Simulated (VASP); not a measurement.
Here is the system:

```
KI
1.0
    5.01602     0.00000     0.00000
    0.00000     5.01602     0.00000
    0.00000     0.00000    29.23775
K I
4 4
Direct
  0.00000   0.50000   0.31803
  0.50000   0.00000   0.43934
  0.00000   0.50000   0.56066
  0.50000   0.00000   0.68197
  0.00000   0.50000   0.43934
  0.50000   0.00000   0.31803
  0.00000   0.50000   0.68197
  0.50000   0.00000   0.56066
```

Method: r2SCAN meta-GGA, VASP's PBE PAW potentials (set 64) (plane waves; VASP). Numerical set-up: PREC = Normal, EDIFF = 1E-5, 400 eV cut-off, 4×4×1 Γ-centred mesh, Gaussian smearing of 0.050 eV, potentials K_sv I.

### Question
The ions are relaxed. Predict the relaxed structure.

### Answer

```
KI
1.0
    5.01602     0.00000     0.00000
    0.00000     5.01602     0.00000
    0.00000     0.00000    29.23775
K I
4 4
Direct
  0.00000   0.50000   0.31844
  0.50000   0.00000   0.43901
  0.00000   0.50000   0.56099
  0.50000   0.00000   0.68156
  0.00000   0.50000   0.43878
  0.50000   0.00000   0.31638
  0.00000   0.50000   0.68362
  0.50000   0.00000   0.56122
```

The cell is a thin slab with vacuum, built from KI (rock salt): (100) face. The cell was held fixed, and the relaxation stopped with forces of up to 0.029 eV/Å left. The outward shift of the surface iodines is clear, but the smaller shifts of the other atoms are not settled at that threshold.
